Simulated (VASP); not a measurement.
VASP runs on LaCoSi3 (space group I4mm) share one base input (PBEsol GGA, plane waves, VASP's PBE PAW potentials (set 64)) and change the settings named in each case.

**KPOINTS**
```
Automatic mesh
0
Gamma
8 8 8
0 0 0
```

**POSCAR**
```
LaCoSi3
5.5774840
 -0.3686248136   0.3686248136   0.8533647071
  0.3686248136  -0.3686248136   0.8533647071
  0.3686248136   0.3686248136  -0.8533647071
La Co Si
1 1 3
Cartesian
  0.0000000000  -0.0000000000   0.0084653779
  0.0000000000  -0.0000000000   1.1297354011
 -0.0000000000   0.0000000000   0.7258720199
  0.3686248136   0.0000000000   0.4461561362
 -0.0000000000   0.3686248136   0.4461561362
```

INCAR:
```
ALGO  =  Normal
EDIFF  =  1E-6
ENCUT  =  300
GGA  =  PS
ISIF  =  2
ISMEAR  =  -1
LASPH  =  .TRUE.
LCHARG  =  .FALSE.
LMAXMIX  =  6
LREAL  =  .FALSE.
LWAVE  =  .FALSE.
NELM  =  100
PREC  =  Accurate
SIGMA  =  0.1
SYSTEM  =  LaCoSi3
```

POTCAR, in this order: La Co Si (PBE.64 set). Program: vasp_std.

| change | E(σ→0) (eV/atom) | pressure (GPa) | largest force (eV/Å) | −TS (eV) |
|---|---|---|---|---|
| base run | -6.8300 | 2.16 | 0.098 | -0.0638 |
| GGA removed, POTCAR La Co Si (LDA.64 set) | -7.0999 | -0.56 | 0.146 | -0.0640 |
| GGA_COMPAT = .FALSE., LNONCOLLINEAR = .TRUE., LSORBIT = .TRUE., MAGMOM = 0.0 0.0 0.0 0.0 0.0 0.0 0.0 0.0 0.0 0.0 0.0 0.0 0.0 0.0 0.0, program vasp_ncl | -6.8906 | 2.16 | … | … |
| KPOINTS 5×5×5 Γ-centred mesh | -6.8383 | 1.98 | 0.081 | -0.0435 |

**Question.** Complete the blanks.

**Answer.** 
- GGA_COMPAT = .FALSE., LNONCOLLINEAR = .TRUE., LSORBIT = .TRUE., MAGMOM = 0.0 0.0 0.0 0.0 0.0 0.0 0.0 0.0 0.0 0.0 0.0 0.0 0.0 0.0 0.0, program vasp_ncl, largest force (eV/Å): 0.100
- GGA_COMPAT = .FALSE., LNONCOLLINEAR = .TRUE., LSORBIT = .TRUE., MAGMOM = 0.0 0.0 0.0 0.0 0.0 0.0 0.0 0.0 0.0 0.0 0.0 0.0 0.0 0.0 0.0, program vasp_ncl, −TS (eV): -0.0637

Energies of different potentials or functionals have different zeros.  At 300 eV the pressure can carry a Pulay error.

Left out are runs that ran out of time, are held back, or changed the cell or the kind of run, fixed moments of cells without a moment, rows past the twelfth, gaps on odd meshes, pressures of charged cells and columns that move by less than the noise.

The structure comes from a computed database's LaCoSi3 entry (I4mm); how it stands against other phases isn't given here. The cell was not relaxed at this level, forces remain on its atoms, its lattice was scaled by up to 2.5 %.
